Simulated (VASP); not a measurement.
Output of a VASP run:

File OUTCAR:
```
 ion  position               nearest neighbor table
   1  0.000  0.000  0.000-   2 2.36   3 2.36   2 2.36   3 2.36   3 2.36   3 2.36   2 2.36   2 2.36
                             3 2.36   3 2.36   2 2.36   2 2.36
   2  0.333  0.667  0.500-   3 1.71   3 1.71   3 1.71   1 2.36   1 2.36   1 2.36   1 2.36   1 2.36
                             1 2.36
   3  0.667  0.333  0.500-   2 1.71   2 1.71   2 1.71   1 2.36   1 2.36   1 2.36   1 2.36   1 2.36
                             1 2.36
  LATTYP: Found a hexagonal cell.
 ALAT       =     2.9650745672
 C/A-ratio  =     1.0925109587
 Subroutine PRICEL returns:
 Original cell was already a primitive cell.
 Subroutine GETGRP returns: Found 24 space group operations
The static configuration has the point symmetry D_6h.
The dynamic configuration has the point symmetry D_6h.
 Subroutine INISYM returns: Found 24 space group operations
 Subroutine IBZKPT returns following result:
 Found     95 irreducible k-points:

 Following reciprocal coordinates:
            Coordinates               Weight
  0.000000  0.000000  0.000000      1.000000
  0.083333  0.000000  0.000000      6.000000
  0.166667  0.000000  0.000000      6.000000
  0.250000 -0.000000  0.000000      6.000000
  0.333333  0.000000  0.000000      6.000000
  0.416667  0.000000  0.000000      6.000000
  0.500000 -0.000000  0.000000      3.000000
  0.083333  0.083333  0.000000      6.000000
  0.166667  0.083333  0.000000     12.000000
  0.250000  0.083333  0.000000     12.000000
  0.333333  0.083333  0.000000     12.000000
  0.416667  0.083333  0.000000     12.000000
  0.166667  0.166667  0.000000      6.000000
  0.250000  0.166667  0.000000     12.000000
  0.333333  0.166667  0.000000     12.000000
  0.416667  0.166667  0.000000      6.000000
  0.250000  0.250000  0.000000      6.000000
  0.333333  0.250000  0.000000     12.000000
  0.333333  0.333333  0.000000      2.000000
  0.000000  0.000000  0.111111      2.000000
  0.083333  0.000000  0.111111     12.000000
  0.166667  0.000000  0.111111     12.000000
  0.250000 -0.000000  0.111111     12.000000
  0.333333  0.000000  0.111111     12.000000
  0.416667  0.000000  0.111111     12.000000
  0.500000 -0.000000  0.111111      6.000000
  0.083333  0.083333  0.111111     12.000000
  0.166667  0.083333  0.111111     24.000000
  0.250000  0.083333  0.111111     24.000000
  0.333333  0.083333  0.111111     24.000000
  0.416667  0.083333  0.111111     24.000000
  0.166667  0.166667  0.111111     12.000000
  0.250000  0.166667  0.111111     24.000000
  0.333333  0.166667  0.111111     24.000000
  0.416667  0.166667  0.111111     12.000000
  0.250000  0.250000  0.111111     12.000000
  0.333333  0.250000  0.111111     24.000000
  0.333333  0.333333  0.111111      4.000000
  0.000000  0.000000  0.222222      2.000000
  0.083333  0.000000  0.222222     12.000000
   k-points           NKPTS =     95   k-points in BZ     NKDIM =     95   number of bands    NBANDS=      8
   number of dos      NEDOS =    301   number of ions     NIONS =      3
   total plane-waves  NPLWV =  13824
   dimension x,y,z NGX =    24 NGY =   24 NGZ =   24
   dimension x,y,z NGXF=    48 NGYF=   48 NGZF=   48
   ions per type =               1   2
   PREC   = accura    normal or accurate (medium, high low for compatibility)
   ISTART =      0    job   : 0-new  1-cont  2-samecut
   ICHARG =      2    charge: 1-file 2-atom 10-const
   ISPIN  =      1    spin polarized calculation?
   LNONCOLLINEAR =      F non collinear calculations
   LSORBIT =      F    spin-orbit coupling
   INIWAV =      1    electr: 0-lowe 1-rand  2-diag
   ENCUT  =  520.0 eV  38.22 Ry    6.18 a.u.   5.51  5.51  6.02*2*pi/ulx,y,z
   NELM   =    100;   NELMIN=  2; NELMDL= -5     # of ELM steps
   EDIFF  = 0.1E-06   stopping-criterion for ELM
   LREAL  =      F    real-space projection
   NLSPLINE    = F    spline interpolate recip. space projectors
   LMAXMIX     =    2 max onsite mixed and CHGCAR
...
```

OSZICAR:
```
       N       E                     dE             d eps       ncg     rms          rms(c)
DAV:   1     0.634540799775E+01    0.63454E+01   -0.39390E+03  1568   0.873E+02
DAV:   2    -0.185972996643E+02   -0.24943E+02   -0.23803E+02  2168   0.126E+02
DAV:   3    -0.189038571791E+02   -0.30656E+00   -0.30647E+00  2056   0.161E+01
DAV:   4    -0.189046320254E+02   -0.77485E-03   -0.77485E-03  2416   0.666E-01
DAV:   5    -0.189046338848E+02   -0.18594E-05   -0.18604E-05  2048   0.149E-02    0.573E+00
DAV:   6    -0.174702429850E+02    0.14344E+01   -0.30968E+00  1776   0.106E+01    0.269E+00
DAV:   7    -0.172542149987E+02    0.21603E+00   -0.10559E+00  2040   0.615E+00    0.920E-01
DAV:   8    -0.172514109480E+02    0.28041E-02   -0.15356E-02  1696   0.136E+00    0.193E-01
DAV:   9    -0.172512129004E+02    0.19805E-03   -0.11453E-03  2232   0.224E-01    0.789E-02
DAV:  10    -0.172512178616E+02   -0.49612E-05   -0.23244E-05  1992   0.476E-02    0.244E-02
DAV:  11    -0.172512182980E+02   -0.43636E-06   -0.23352E-06  2040   0.127E-02    0.405E-03
DAV:  12    -0.172512182414E+02    0.56558E-07   -0.71363E-08  1776   0.237E-03
   1 F= -.17712578E+02 E0= -.17712577E+02  d E =-.177126E+02
       N       E                     dE             d eps       ncg     rms          rms(c)
DAV:   1    -0.172524287246E+02   -0.12104E-02   -0.30197E-02  2160   0.154E+00    0.114E-01
DAV:   2    -0.172517468308E+02    0.68189E-03   -0.16953E-03  1936   0.287E-01    0.534E-02
DAV:   3    -0.172516338246E+02    0.11301E-03   -0.54681E-04  1944   0.147E-01    0.169E-02
DAV:   4    -0.172516298154E+02    0.40092E-05   -0.15227E-05  1888   0.346E-02    0.556E-03
DAV:   5    -0.172516294983E+02    0.31704E-06   -0.13913E-06  2016   0.790E-03    0.208E-03
DAV:   6    -0.172516294768E+02    0.21533E-07   -0.10847E-07  1384   0.257E-03
   2 F= -.17713031E+02 E0= -.17712879E+02  d E =-.452811E-03
       N       E                     dE             d eps       ncg     rms          rms(c)
DAV:   1    -0.172520180099E+02   -0.38851E-03   -0.43204E-03  2168   0.582E-01    0.431E-02
DAV:   2    -0.172519189661E+02    0.99044E-04   -0.24686E-04  1912   0.109E-01    0.202E-02
DAV:   3    -0.172519031403E+02    0.15826E-04   -0.78564E-05  1968   0.556E-02    0.641E-03
DAV:   4    -0.172519029924E+02    0.14794E-06   -0.21536E-06  1856   0.130E-02    0.211E-03
DAV:   5    -0.172519030155E+02   -0.23077E-07   -0.19967E-07  1720   0.301E-03
   3 F= -.17713289E+02 E0= -.17713194E+02  d E =-.710957E-03
```

File OUTCAR:
```
------------------------ aborting loop because EDIFF is reached ----------------------------------------
 Edisp (eV)   -0.46139
  FORCE on cell =-STRESS in cart. coord.  units (eV):
  Direction    XX          YY          ZZ          XY          YZ          ZX
  --------------------------------------------------------------------------------------
  Total       0.87235     0.87235     0.87186     0.00000     0.00000    -0.00000
  in kB      56.66787    56.66785    56.63649     0.00000     0.00000    -0.00000
  external pressure =       56.66 kB  Pullay stress =        0.00 kB
  volume of cell :       24.66
      direct lattice vectors                 reciprocal lattice vectors
     1.484827596 -2.571796372  0.000000000     0.336739431 -0.194416636 -0.000000000
     1.484827596  2.571796372 -0.000000000     0.336739431  0.194416636  0.000000000
    -0.000000000 -0.000000000  3.229391707     0.000000000  0.000000000  0.309655839
 POSITION                                       TOTAL-FORCE (eV/Angst)
 -----------------------------------------------------------------------------------
      0.00000     -0.00000      0.00000         0.000000      0.000000      0.000000
      1.48483      0.85727      1.61470        -0.000000     -0.000000      0.000000
      1.48483     -0.85727      1.61470         0.000000      0.000000     -0.000000
 -----------------------------------------------------------------------------------
    total drift:                                0.000000     -0.000000      0.000000
  FREE ENERGIE OF THE ION-ELECTRON SYSTEM (eV)
  ---------------------------------------------------
  free  energy   TOTEN  =       -17.7132894450 eV

  energy  without entropy=      -17.7130019955  energy(sigma->0) =      -17.71319363

 reached required accuracy - stopping structural energy minimisation
```
(Selected blocks of OUTCAR.)

File POSCAR:
```
AlB2
1
    1.4825374802    -2.5678297858     0.0000000000
    1.4825374802     2.5678297858     0.0000000000
    0.0000000000     0.0000000000     3.2393764579
Al B
1 2
Direct
  0.0000000000   0.0000000000   1.0000000000
  0.3333330000   0.6666670000   0.5000000000
  0.6666670000   0.3333330000   0.5000000000
```

### Question
Reconstruct the remaining input files.

### Answer
This is not unique; one that fits is the input of the run itself, PBE GGA with D3 dispersion (zero damping), plane waves, VASP's PBE PAW potentials (set 64).

KPOINTS:
```
Automatic mesh
0
Gamma
12 12 9
0 0 0
```

**INCAR**
```
ALGO = Normal
EDIFF = 1E-7
EDIFFG = -0.01
ENCUT = 520
GGA = PE
IBRION = 2
ISIF = 4
ISMEAR = 1
IVDW = 11
LASPH = .TRUE.
LCHARG = .FALSE.
LREAL = .FALSE.
LWAVE = .FALSE.
NELM = 100
NSW = 30
PREC = Accurate
SIGMA = 0.1
SYSTEM = AlB2
```

POTCAR, in this order: Al B (PBE.64 set). Program: vasp_std.

The compound is AlB2 in the AlB2 type structure. This cell is one point of a volume scan, at 0.97 of the reference volume. Symmetry was kept, so distortions that lower it aren't found. The electron count is odd and the run is not spin-polarised, which forces a metal.
